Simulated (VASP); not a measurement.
Method: PBE GGA, VASP's PBE PAW potentials (set 64) (plane waves; VASP).

A VASP calculation is set up with these files.

File POSCAR:
```
Ir, (111) planes slid
1
    2.7152900000     0.0000000000     0.0000000000
   -1.3576450000     2.3515100000     0.0000000000
    0.1697060000     0.0979800000    19.9532250000
Ir
9
Direct
 -0.0000080000  -0.0000040000   0.0001000000
  0.6573990000   0.3287000000   0.1112110000
  0.3148060000   0.6574030000   0.2223220000
  0.9722140000   0.9861070000   0.3334330000
  0.6296210000   0.3148110000   0.4445440000
  0.2870290000   0.6435140000   0.5556560000
  0.9444360000   0.9722180000   0.6667670000
  0.6018440000   0.3009220000   0.7778780000
  0.2592510000   0.6296250000   0.8889890000
```

KPOINTS:
```
Automatic mesh
0
Gamma
14 14 2
```

### INCAR
```
ALGO = Normal
EDIFF = 1E-5
EDIFFG = -0.03
ENCUT = 400
GGA = PE
IBRION = 2
ISIF = 2
ISMEAR = 1
LASPH = .TRUE.
LCHARG = .FALSE.
LMAXMIX = 6
LREAL = Auto
LWAVE = .TRUE.
NELM = 100
NELMIN = 4
NSW = 0
PREC = Normal
SIGMA = 0.1
SYMPREC = 1E-4
SYSTEM = Ir, (111) planes slid
```

POTCAR, in this order: Ir (PBE.64 set). Program: vasp_std.

The run wrote:

OSZICAR:
```
       N       E                     dE             d eps       ncg     rms          rms(c)
DAV:   1     0.798778714201E+03    0.79878E+03   -0.30261E+04 10952   0.136E+03
DAV:   2    -0.232678148485E+02   -0.82205E+03   -0.79309E+03 11048   0.480E+02
DAV:   3    -0.803975052861E+02   -0.57130E+02   -0.53382E+02 15072   0.118E+02
DAV:   4    -0.843095370796E+02   -0.39120E+01   -0.36405E+01 15352   0.281E+01
DAV:   5    -0.844727252919E+02   -0.16319E+00   -0.15683E+00 13536   0.442E+00    0.454E+01
DAV:   6    -0.803177051998E+02    0.41550E+01   -0.82246E+00 14144   0.203E+01    0.190E+01
DAV:   7    -0.797180066328E+02    0.59970E+00   -0.42062E+00 15992   0.137E+01    0.659E+00
DAV:   8    -0.796220761453E+02    0.95930E-01   -0.36943E+00 18720   0.122E+01    0.519E+00
DAV:   9    -0.796376464283E+02   -0.15570E-01   -0.22313E+00 20160   0.950E+00    0.427E+00
DAV:  10    -0.794978941821E+02    0.13975E+00   -0.11457E+00 19480   0.738E+00    0.236E+00
DAV:  11    -0.794977165037E+02    0.17768E-03   -0.40236E-01 18488   0.451E+00    0.158E+00
DAV:  12    -0.794785493347E+02    0.19167E-01   -0.10494E-01 18224   0.262E+00    0.363E-01
DAV:  13    -0.794786218249E+02   -0.72490E-04   -0.53633E-03 16304   0.498E-01    0.264E-01
DAV:  14    -0.794783853331E+02    0.23649E-03   -0.13596E-03 17352   0.285E-01    0.121E-01
DAV:  15    -0.794784015464E+02   -0.16213E-04   -0.12700E-04 12992   0.813E-02    0.677E-02
DAV:  16    -0.794783726028E+02    0.28944E-04   -0.15834E-04 14664   0.854E-02    0.142E-02
DAV:  17    -0.794783732952E+02   -0.69242E-06   -0.17081E-05  7264   0.360E-02
   1 F= -.79478373E+02 E0= -.79478152E+02  d E =-.664550E-03
```

### OUTCAR
```
------------------------ aborting loop because EDIFF is reached ----------------------------------------
  FORCE on cell =-STRESS in cart. coord.  units (eV):
  Direction    XX          YY          ZZ          XY          YZ          ZX
  --------------------------------------------------------------------------------------
  Total        7.6706018      7.9529664      7.3196637     -0.2445356     -0.7177772     -1.2432269
  in kB       96.4636903    100.0146413     92.0503741     -3.0752227     -9.0265982    -15.6345300
  external PRESSURE =      96.1762352 kB  Pullay stress =       0.0000000 kB
  volume of cell :      127.40
      direct lattice vectors                 reciprocal lattice vectors
     2.715290000  0.000000000  0.000000000     0.368284787  0.212629332 -0.004176446
    -1.357645000  2.351510000  0.000000000     0.000000000  0.425258664 -0.002088226
     0.169706000  0.097980000 19.953225000     0.000000000  0.000000000  0.050117212
 POSITION                                       TOTAL-FORCE (eV/Angst)
 -----------------------------------------------------------------------------------
      1.35765      2.35151      0.00200        -0.311445     -0.179813      0.169248
      1.35764      0.78384      2.21902        -0.065017     -0.037538     -0.003755
     -0.00000      1.56767      4.43604        -0.032462     -0.018742     -0.007171
      1.35765      2.35151      6.65306         0.015150      0.008747      0.001888
      1.35764      0.78384      8.87009         0.000000     -0.000000      0.000000
      0.00000      1.56767     11.08713        -0.015150     -0.008747     -0.001888
      1.35765      2.35151     13.30415         0.032462      0.018742      0.007171
      1.35765      0.78384     15.52117         0.065017      0.037538      0.003755
      0.00000      1.56767     17.73820         0.311445      0.179813     -0.169248
 -----------------------------------------------------------------------------------
    total drift:                                0.000444      0.000252      0.000453
  FREE ENERGIE OF THE ION-ELECTRON SYSTEM (eV)
  ---------------------------------------------------
  free  energy   TOTEN  =       -79.4783732952 eV

  energy  without entropy=      -79.4777087455  energy(sigma->0) =      -79.47815178
```
(Selected blocks of OUTCAR.)

The cell is a supercell, built from Ir (fcc). VASP warned that the highest band is occupied, so more bands are needed.
